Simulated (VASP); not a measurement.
A convergence study with VASP on InSb (space group no. 216 when undisturbed): only the k-mesh is varied, all else stays as given below, so the limit is that of these other settings. One atom is moved off its site, so that forces are finite.

```
CELL_PARAMETERS angstrom
      0.00000     3.23028     3.23028
      3.23028     0.00000     3.23028
      3.23028     3.23028     0.00000
ATOMIC_POSITIONS crystal
  In 0.00447 0.00447 0.00447
  Sb 0.25000 0.25000 0.25000
```

The numbers are results of LDA (Ceperley-Alder, Perdew-Zunger), VASP's LDA PAW potentials (set 64) (plane waves; VASP 6.6.1), not measurements. The last row used: 300 eV cut-off, 17×17×17 Γ-centred mesh shifted by (0.5, 0.5, 0.5), Fermi-Dirac smearing of 0.010 eV, potentials In_d Sb.

Unless said otherwise, spin-orbit coupling is left out, though it shifts the bands of the heavy elements here. All meshes here carry the same half-step shift and so leave out Γ, where InSb has its band edges. The gaps are read on these meshes: they fall overall, though not at every step, as the points close in on Γ, and none of them is the crystal's band gap at this level.

```tsv
setting	E (eV/atom)	pressure (GPa)	gap on the mesh (eV)	irreducible k-points
2×2×2 mesh	-4.0292	-0.12	1.258	5
3×3×3 mesh	-4.0931	-0.32	0.670	16
4×4×4 mesh	-4.1014	-0.32	0.641	30
5×5×5 mesh	-4.1033	-0.31	0.479	58
6×6×6 mesh	-4.1037	-0.31	0.482	91
7×7×7 mesh	-4.1039	-0.31	0.414	144
8×8×8 mesh	-4.1039	-0.30	0.421	204
9×9×9 mesh	-4.1040	-0.30	0.386	290
10×10×10 mesh	-4.1040	-0.30	0.345	385
11×11×11 mesh	-4.1040	-0.30	0.292	512
13×13×13 mesh	-4.1040	-0.30	0.209	826
14×14×14 mesh	-4.1040	-0.30	0.177	1015
16×16×16 mesh	-4.1040	-0.30	0.123	1496
17×17×17 mesh	-4.1040	-0.30	0.101	1794
```

Left out are rungs that failed or repeat a setting and relaxations that didn't move; long series are thinned to 24 rows.

The structure is a typed InSb crystal (space group no. 216). The cell was not relaxed at this level, it is distorted from the ideal structure.
